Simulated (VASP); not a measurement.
A VASP calculation is set up with these files.

File KPOINTS:
```
Automatic mesh
0
Gamma
2 2 2
0 0 0
```

POSCAR:
```
Sb
1
    3.9573420000    -2.1550000000     0.0000000000
    3.9573420000     2.1550000000     0.0000000000
    2.7838200000     0.0000000000     3.5432930000
Sb
2
Direct
  0.2335000000   0.2335000000   0.2335000000
  0.7665000000   0.7665000000   0.7665000000
```

INCAR:
```
SYSTEM = Sb
PREC = Accurate
ENCUT = 400
EDIFF = 1E-6
NELM = 100
ALGO = Normal
LREAL = .FALSE.
LASPH = .TRUE.
ISMEAR = 0
SIGMA = 0.001
GGA = PE
LMAXMIX = 4
LWAVE = .FALSE.
LCHARG = .FALSE.
ISIF = 2
```

POTCAR, in this order: Sb (PBE.64 set). Program: vasp_std.

Output

### standard output
```
 POSCAR found type information on POSCAR Sb
 POSCAR found :  1 types and       2 ions
 Reading from existing POTCAR
 Reading from existing POTCAR
 LDA part: xc-table for (Slater+PW92), standard interpolation
 POSCAR, INCAR and KPOINTS ok, starting setup
 WAVECAR not read
 entering main loop
       N       E                     dE             d eps       ncg     rms          rms(c)
DAV:   1     0.308920924067E+02    0.30892E+02   -0.32032E+03    72   0.716E+02
DAV:   2    -0.516950693014E+01   -0.36062E+02   -0.35411E+02    99   0.107E+02
DAV:   3    -0.633076861605E+01   -0.11613E+01   -0.11610E+01    87   0.239E+01
DAV:   4    -0.634075072421E+01   -0.99821E-02   -0.99806E-02    96   0.286E+00
DAV:   5    -0.634084605330E+01   -0.95329E-04   -0.95324E-04    86   0.244E-01    0.319E+00
DAV:   6    -0.630687377936E+01    0.33972E-01   -0.31682E-02    78   0.111E+00    0.197E+00
DAV:   7    -0.629837567420E+01    0.84981E-02   -0.67339E-02    76   0.171E+00    0.142E-01
DAV:   8    -0.629970894096E+01   -0.13333E-02   -0.57809E-03    76   0.555E-01    0.392E-02
DAV:   9    -0.629981469731E+01   -0.10576E-03   -0.23596E-04    78   0.119E-01    0.224E-02
DAV:  10    -0.629984797333E+01   -0.33276E-04   -0.52784E-05    74   0.506E-02    0.475E-03
DAV:  11    -0.629984868803E+01   -0.71470E-06   -0.24534E-06    79   0.109E-02
   1 F= -.62998487E+01 E0= -.62998487E+01  d E =-.104404-119
```

OUTCAR:
```
------------------------ aborting loop because EDIFF is reached ----------------------------------------
  FORCE on cell =-STRESS in cart. coord.  units (eV):
  Direction    XX          YY          ZZ          XY          YZ          ZX
  --------------------------------------------------------------------------------------
  Total        3.0407316      3.8025142      3.7189548     -0.0000000      0.0000000     -0.2522995
  in kB       80.6121949    100.8076537     98.5924285     -0.0000000      0.0000000     -6.6886595
  external PRESSURE =      93.3374257 kB  Pullay stress =       0.0000000 kB
  volume of cell :       60.43
      direct lattice vectors                 reciprocal lattice vectors
     3.957342000 -2.155000000  0.000000000     0.126347432 -0.232018561 -0.099265996
     3.957342000  2.155000000  0.000000000     0.126347432  0.232018561 -0.099265996
     2.783820000  0.000000000  3.543293000     0.000000000  0.000000000  0.282223344
 POSITION                                       TOTAL-FORCE (eV/Angst)
 -----------------------------------------------------------------------------------
      2.49810      0.00000      0.82736        -1.795083      0.000000     -0.594523
      8.20040      0.00000      2.71593         1.795083      0.000000      0.594523
 -----------------------------------------------------------------------------------
    total drift:                               -0.000000      0.000000     -0.000000
  FREE ENERGIE OF THE ION-ELECTRON SYSTEM (eV)
  ---------------------------------------------------
  free  energy   TOTEN  =        -6.2998486880 eV

  energy  without entropy=       -6.2998486880  energy(sigma->0) =       -6.29984869
```
(Selected blocks of OUTCAR.)

Problem. The run ends quietly. Is anything wrong with it?

Solution. The cause: the 2×2×2 mesh is far too coarse for antimony, a semimetal. The tiny SIGMA is a poor choice too, but matters little here, since on this mesh every level is either full or empty. The run ends without an error. Against the sound run, the energy per atom (σ→0) increases by 0.978 eV/atom; the pressure rises by 6.60 GPa; the largest force increases by 1.705 eV/Å. To mend it, set ISMEAR = 1, set SIGMA = 0.1, correct KPOINTS.
**KPOINTS**
```
Automatic mesh
0
Gamma
8 8 8
0 0 0
```
The mended run (PBE GGA, plane waves, VASP's PBE PAW potentials (set 64)) converges, and its OSZICAR ends with
```
   1 F= -.82567256E+01 E0= -.82566474E+01  d E =-.234600E-03
```

The crystal is elemental Sb in the A7 structure. The cell was not relaxed at this level.
